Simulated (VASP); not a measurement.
# Lattice of MnS across functionals and dispersion corrections, part 3 of 6

Aim: relax MnS at several levels and hold each cell against experiment. LASPH is on for some levels and off for others; the table marks which. The start is a cell from a database of measured crystal structures.

VASP 6.6.1, plane waves and PAW; the level of theory is named at each step.

So far. Step 2 (Magnetic order: ferromagnetic): The run ends ferromagnetic with a largest moment of 4.55 μB, and the mesh shows a gap of 0.34 eV. Step 3 (Magnetic order: antiferromagnetic, q = (0, 0, 1/2)): The energy lies -34.4 meV an atom from the first pattern. The run ends antiferromagnetic with a largest moment of 4.45 μB, and the mesh shows a gap of 2.03 eV.

The database entry behind the starting cell differs from later determinations by our own check (an axis about 0.2 % short against later determinations), so it need not match the best structure at ambient conditions.

## (4) Magnetic order: antiferromagnetic, q = (1/2, 1/2, 0)

Level of this step: LDA, DFT+U (Mn d 4 eV), spin-polarised from an antiferromagnetic start; plane waves and PAW (Mn_pv, S) (VASP).

Next, a pattern with opposite moments, which needs a doubled cell; q is given in the reciprocal vectors of the primitive cell.

INCAR

```
SYSTEM = MnS
PREC = Accurate
ENCUT = 400
EDIFF = 1E-06
NELM = 100
ISMEAR = -1
SIGMA = 0.05
LREAL = .FALSE.
ALGO = Normal
GGA = CA
NBANDS = 27
ISPIN = 2
MAGMOM = 4 -4 0 0
LDAU = .TRUE.
LDAUTYPE = 2
LDAUL = 2 -1
LDAUU = 4 0
LDAUJ = 0 0
LDAUPRINT = 1
LASPH = .TRUE.
LMAXMIX = 4
LORBIT = 11
LWAVE = .FALSE.
LCHARG = .FALSE.
KPAR = 4
ISIF = 2
```

POSCAR

```
MnS
1.0
    0.0000000000      5.2090000000      5.2090000000
    2.6045000000      2.6045000000      5.2090000000
    2.6045000000      2.6045000000      0.0000000000
Mn S
2 2
Direct
    0.0000000000      0.0000000000      0.0000000000
    0.5000000000      0.0000000000      0.0000000000
    0.0000000000      0.5000000000      0.5000000000
    0.5000000000      0.5000000000      0.5000000000
```

KPOINTS

```
Automatic mesh
0
Gamma
7 7 7
0 0 0
```

The projector-augmented-wave data sets are Mn_pv and S (PBE family, release 64).

Command:

```bash
$ mpirun -np 4 vasp_std
```

Output:

```text
[... set-up lines as in an earlier step ...]
 entering main loop
       N       E                     dE             d eps       ncg     rms          rms(c)
DAV:   1     0.333554583864E+03    0.33355E+03   -0.18383E+04  4736   0.126E+03
DAV:   2    -0.133977490680E+01   -0.33489E+03   -0.32330E+03  4410   0.376E+02
DAV:   3    -0.260493014832E+02   -0.24710E+02   -0.24284E+02  4999   0.106E+02
DAV:   4    -0.267159863698E+02   -0.66668E+00   -0.66336E+00  5051   0.175E+01
DAV:   5    -0.267279511739E+02   -0.11965E-01   -0.11961E-01  5048   0.263E+00    0.156E+01
DAV:   6    -0.267971038023E+02   -0.69153E-01   -0.21576E+01  4505   0.460E+01    0.171E+01
DAV:   7    -0.275513450503E+02   -0.75424E+00   -0.26914E+00  4558   0.137E+01    0.916E+00
DAV:   8    -0.275261453045E+02    0.25200E-01   -0.26983E-01  5011   0.439E+00    0.514E+00
DAV:   9    -0.275320435815E+02   -0.58983E-02   -0.39185E-02  4825   0.203E+00    0.491E-01
DAV:  10    -0.275342154337E+02   -0.21719E-02   -0.11221E-02  5201   0.137E+00    0.289E-01
DAV:  11    -0.275344411707E+02   -0.22574E-03   -0.12675E-03  5192   0.244E-01    0.142E-01
DAV:  12    -0.275344807369E+02   -0.39566E-04   -0.10647E-04  5078   0.883E-02    0.578E-02
DAV:  13    -0.275344879295E+02   -0.71926E-05   -0.11616E-05  5081   0.279E-02    0.207E-02
DAV:  14    -0.275344879652E+02   -0.35759E-07   -0.16605E-06  3195   0.948E-03
   1 F= -.27534488E+02 E0= -.27534486E+02  d E =-.319565E-05  mag=     0.0000
```

It took 68 s on 4 MPI ranks of AMD EPYC 7R43, shared host; peak memory 0.8 GiB; 4.4 min of CPU time.

From OUTCAR (step 4):

```text
  LATTYP: Found a simple tetragonal cell.
 ALAT       =     3.6833192232
 C/A-ratio  =     1.4142135624

 Subroutine GETGRP returns: Found 16 space group operations
 (whereof 16 operations were pure point group operations)

The static configuration has the point symmetry D_4h.

 Found     40 irreducible k-points:

   k-points           NKPTS =     40   k-points in BZ     NKDIM =     40   number of bands    NBANDS=     27

   dimension x,y,z NGX =    48 NGY =   42 NGZ =   24
   dimension x,y,z NGXF=    96 NGYF=   84 NGZF=   48

   ENCUT  =  400.0 eV  29.40 Ry    5.42 a.u.  12.01 10.40  6.01*2*pi/ulx,y,z

   NELECT =      38.0000    total number of electrons

atom =   1  type =  1  l = 2

 onsite density matrix

spin component  1

  0.9321  0.0000 -0.0000 -0.0000 -0.0000
  0.0000  0.9299 -0.0000  0.0000  0.0000
 -0.0000 -0.0000  0.9533  0.0000  0.0000
 -0.0000  0.0000  0.0000  0.9299  0.0000
 -0.0000  0.0000  0.0000  0.0000  0.9533

spin component  2

  0.0181  0.0000 -0.0000 -0.0000 -0.0000
  0.0000  0.0199  0.0000 -0.0000  0.0000
 -0.0000  0.0000  0.0846 -0.0000  0.0000
 -0.0000 -0.0000 -0.0000  0.0199 -0.0000
 -0.0000  0.0000  0.0000 -0.0000  0.0880

 occupancies and eigenvectors

  o =  0.0181  v =  0.0000  0.0000  0.0000  0.0000  0.0000  1.0000 -0.0000  0.0000  0.0000  0.0000      0.0000  0.0000  0.0000  0.0000  0.0000  0.0000  0.0000  0.0000  0.0000  0.0000
  o =  0.0199  v =  0.0000  0.0000  0.0000  0.0000  0.0000  0.0000  0.6085  0.0000  0.7935  0.0000      0.0000  0.0000  0.0000  0.0000  0.0000  0.0000  0.0000  0.0000  0.0000  0.0000
  o =  0.0199  v =  0.0000  0.0000  0.0000  0.0000  0.0000 -0.0000 -0.7935 -0.0000  0.6085  0.0000      0.0000  0.0000  0.0000  0.0000  0.0000  0.0000  0.0000  0.0000  0.0000  0.0000
  o =  0.0846  v =  0.0000  0.0000  0.0000  0.0000  0.0000 -0.0000 -0.0000  1.0000  0.0000 -0.0000      0.0000  0.0000  0.0000  0.0000  0.0000  0.0000  0.0000  0.0000  0.0000  0.0000
  o =  0.0880  v =  0.0000  0.0000  0.0000  0.0000  0.0000  0.0000  0.0000 -0.0000  0.0000 -1.0000      0.0000  0.0000  0.0000  0.0000  0.0000  0.0000  0.0000  0.0000  0.0000  0.0000
  o =  0.9299  v =  0.0000  0.4692  0.0000  0.8831 -0.0000  0.0000  0.0000  0.0000  0.0000  0.0000      0.0000  0.0000  0.0000  0.0000  0.0000  0.0000  0.0000  0.0000  0.0000  0.0000
  o =  0.9299  v =  0.0000  0.8831  0.0000 -0.4692 -0.0000  0.0000  0.0000  0.0000  0.0000  0.0000      0.0000  0.0000  0.0000  0.0000  0.0000  0.0000  0.0000  0.0000  0.0000  0.0000
  o =  0.9321  v =  1.0000  0.0000  0.0000  0.0000  0.0000  0.0000  0.0000  0.0000  0.0000  0.0000      0.0000  0.0000  0.0000  0.0000  0.0000  0.0000  0.0000  0.0000  0.0000  0.0000
  o =  0.9533  v =  0.0000  0.0000 -1.0000 -0.0000  0.0000  0.0000  0.0000  0.0000  0.0000  0.0000      0.0000  0.0000  0.0000  0.0000  0.0000  0.0000  0.0000  0.0000  0.0000  0.0000
  o =  0.9533  v =  0.0000  0.0000  0.0000  0.0000  1.0000  0.0000  0.0000  0.0000  0.0000  0.0000      0.0000  0.0000  0.0000  0.0000  0.0000  0.0000  0.0000  0.0000  0.0000  0.0000

atom =   2  type =  1  l = 2

 onsite density matrix

spin component  1

  0.0181  0.0000 -0.0000 -0.0000  0.0000
  0.0000  0.0199  0.0000 -0.0000  0.0000
 -0.0000  0.0000  0.0846 -0.0000 -0.0000
 -0.0000 -0.0000 -0.0000  0.0199  0.0000
  0.0000  0.0000 -0.0000  0.0000  0.0880

spin component  2

 occupancies and eigenvectors

  o =  0.0181  v =  1.0000 -0.0000  0.0000  0.0000 -0.0000  0.0000  0.0000  0.0000  0.0000  0.0000      0.0000  0.0000  0.0000  0.0000  0.0000  0.0000  0.0000  0.0000  0.0000  0.0000
  o =  0.0199  v =  0.0000  0.8702 -0.0000  0.4927  0.0000  0.0000  0.0000  0.0000  0.0000  0.0000      0.0000  0.0000  0.0000  0.0000  0.0000  0.0000  0.0000  0.0000  0.0000  0.0000
  o =  0.0199  v = -0.0000 -0.4927  0.0000  0.8702  0.0000  0.0000  0.0000  0.0000  0.0000  0.0000      0.0000  0.0000  0.0000  0.0000  0.0000  0.0000  0.0000  0.0000  0.0000  0.0000
  o =  0.0846  v = -0.0000  0.0000  1.0000  0.0000  0.0000  0.0000  0.0000  0.0000  0.0000  0.0000      0.0000  0.0000  0.0000  0.0000  0.0000  0.0000  0.0000  0.0000  0.0000  0.0000
  o =  0.0880  v =  0.0000 -0.0000 -0.0000 -0.0000  1.0000  0.0000  0.0000  0.0000  0.0000  0.0000      0.0000  0.0000  0.0000  0.0000  0.0000  0.0000  0.0000  0.0000  0.0000  0.0000
  o =  0.9299  v =  0.0000  0.0000  0.0000  0.0000  0.0000  0.0000  0.4604  0.0000  0.8877  0.0000      0.0000  0.0000  0.0000  0.0000  0.0000  0.0000  0.0000  0.0000  0.0000  0.0000
  o =  0.9299  v =  0.0000  0.0000  0.0000  0.0000  0.0000  0.0000  0.8877  0.0000 -0.4604  0.0000      0.0000  0.0000  0.0000  0.0000  0.0000  0.0000  0.0000  0.0000  0.0000  0.0000
  o =  0.9321  v =  0.0000  0.0000  0.0000  0.0000  0.0000  1.0000  0.0000  0.0000  0.0000  0.0000      0.0000  0.0000  0.0000  0.0000  0.0000  0.0000  0.0000  0.0000  0.0000  0.0000
  o =  0.9533  v =  0.0000  0.0000  0.0000  0.0000  0.0000  0.0000  0.0000 -1.0000  0.0000 -0.0000      0.0000  0.0000  0.0000  0.0000  0.0000  0.0000  0.0000  0.0000  0.0000  0.0000
  o =  0.9533  v =  0.0000  0.0000  0.0000  0.0000  0.0000  0.0000 -0.0000 -0.0000 -0.0000  1.0000      0.0000  0.0000  0.0000  0.0000  0.0000  0.0000  0.0000  0.0000  0.0000  0.0000

 E-fermi :   6.5607

 spin component 1
 k-point     1 :       0.0000    0.0000    0.0000
  band No.  band energies     occupation
    ...
     15       3.2108      1.00000
     16       3.2108      1.00000
     17       4.8428      1.00000
     18       4.8435      1.00000
     19       4.8435      1.00000
     20       7.0335      0.00008
     21       7.4732      0.00000
     22       8.1296      0.00000
     23       8.5330      0.00000
     24       8.5330      0.00000
    ...

 k-point     2 :       0.1429    0.0000    0.0000
  band No.  band energies     occupation
    ...
     15       2.7126      1.00000
     16       3.4376      1.00000
     17       4.0333      1.00000
     18       4.6735      1.00000
     19       4.9087      1.00000
     20       7.4273      0.00000
     21       8.1570      0.00000
     22       8.5079      0.00000
     23       8.5588      0.00000
     24       8.5853      0.00000
    ...

 k-point     3 :       0.2857    0.0000    0.0000
  band No.  band energies     occupation
    ...
     15       1.9563      1.00000
     16       3.1314      1.00000
     17       3.5629      1.00000
     18       4.2252      1.00000
     19       5.3772      1.00000
     20       8.1145      0.00000
     21       8.5243      0.00000
     22       8.6183      0.00000
     23       8.7414      0.00000
     24       9.4287      0.00000
    ...

 k-point     4 :       0.4286    0.0000    0.0000
  band No.  band energies     occupation
    ...
     15       2.2744      1.00000
     16       2.8959      1.00000
     17       3.5004      1.00000
     18       3.7360      1.00000
     19       5.9653      0.99999
     20       8.5397      0.00000
     21       8.6680      0.00000
     22       8.9100      0.00000
     23       8.9106      0.00000
     24      10.3827      0.00000
    ...

  Total       -1.7071398     -1.7071398     -1.6480683      0.0000000      0.0000000     -0.0000000
  in kB      -38.7031742    -38.7031742    -37.3639446      0.0000000      0.0000000     -0.0000000
  external PRESSURE =     -38.2567643 kB  Pullay stress =       0.0000000 kB

  energy-cutoff  :      400.00
  volume of cell :       70.67
      direct lattice vectors                 reciprocal lattice vectors
     0.000000000  5.209000000  5.209000000    -0.191975427  0.191975427  0.000000000
     2.604500000  2.604500000  5.209000000     0.191975427 -0.191975427  0.191975427
     2.604500000  2.604500000  0.000000000     0.191975427  0.191975427 -0.191975427

 POSITION                                       TOTAL-FORCE (eV/Angst)
 -----------------------------------------------------------------------------------
      0.00000      0.00000      0.00000        -0.000000     -0.000000      0.000000
      0.00000      2.60450      2.60450         0.000000      0.000000     -0.000000
      2.60450      2.60450      2.60450        -0.000000      0.000000      0.000000
      2.60450      5.20900      5.20900         0.000000     -0.000000      0.000000
 -----------------------------------------------------------------------------------
    total drift:                                0.000000      0.000000      0.000000

  FREE ENERGIE OF THE ION-ELECTRON SYSTEM (eV)
  ---------------------------------------------------
  free  energy   TOTEN  =       -27.5344879652 eV

  energy  without entropy=      -27.5344847696  energy(sigma->0) =      -27.53448637

 total charge
# of ion       s       p       d       tot
------------------------------------------
    1        0.230   6.180   4.910  11.320
    2        0.230   6.180   4.910  11.320
    3        1.312   2.416   0.000   3.728
    4        1.312   2.416   0.000   3.728
--------------------------------------------------
tot          3.084  17.192   9.821  30.097

 magnetization (x)
# of ion       s       p       d       tot
------------------------------------------
    1        0.033   0.031   4.458   4.521
    2       -0.033  -0.031  -4.458  -4.521
    3       -0.006  -0.027   0.000  -0.034
    4        0.006   0.027   0.000   0.034
--------------------------------------------------
tot          0.000   0.000   0.000   0.000

[... 6 further parts left out ...]
```

At this level the cell is under a tension of 3.8 GPa, so at these settings it is away from equilibrium.

Numbers from this step:

```
SCF cycles                     : 14
irreducible k-points           : 40
symmetry operations            : 16
free energy (TOTEN)            : -27.53 eV
Fermi energy                   : 6.561 eV
pressure                       : -3.826 GPa
valence top at k               : 0.2857, -0.4286, 0.1429
conduction bottom at k         : 0, 0, 0
least direct gap at k          : 0, 0, 0
gap on the k-mesh              : 1.015 eV
least direct gap on the k-mesh : 2.190 eV
```

Spin moment in the PAW sphere by atom:

| atom | spin moment in the PAW sphere (μB) |
| --- | --- |
| Mn1 | 4.52 |
| Mn2 | -4.52 |
| S3 | -0.03 |
| S4 | 0.03 |

The energy lies -9.8 meV an atom from the first pattern. The run ends antiferromagnetic with a largest moment of 4.52 μB, and the mesh shows a gap of 1.01 eV.

## (5) The orders side by side

This step: collinear orders at LDA, DFT+U (Mn d 4 eV); plane waves and PAW (VASP 6.6.1).

This step runs nothing: it gathers the runs above.

Patterns, by row:

| start | atoms | energy less that of the first (meV/atom) | largest site moment (μB) | end state |
| --- | --- | --- | --- | --- |
| ferromagnetic | 2 | 0 | 4.55 | ferromagnetic |
| antiferromagnetic, q = (0, 0, 1/2) | 4 | -34.4 | 4.45 | antiferromagnetic |
| antiferromagnetic, q = (1/2, 1/2, 0) | 4 | -9.8 | 4.52 | antiferromagnetic |

The session goes on in the lowest magnetic state found: antiferromagnetic, q = (0, 0, 1/2). The next one lies 24.6 meV an atom higher. The search used LDA + U; the runs below name their own level.

(Part 3 of 6 ends here.)

[Lines on the potential files, build, host, timing and source positions are cut from VASP's logs without a mark.]

[Logs are printed without paths, hosts, clocks, repeated set-up lines and the standing remarks that a program may print on its own settings, such as how far it seeks lower states.]

[Hosts, paths, dates, database ids (printed as entryN), source tags and the programs' standing remarks are cut or masked in the printed files.]

[A measured line is paired with the nearest computed mode of its activity, which favours agreement.]

[In band tables of VASP the shares of atoms and orbitals are scaled to a sum of 1 inside the atoms' spheres.]
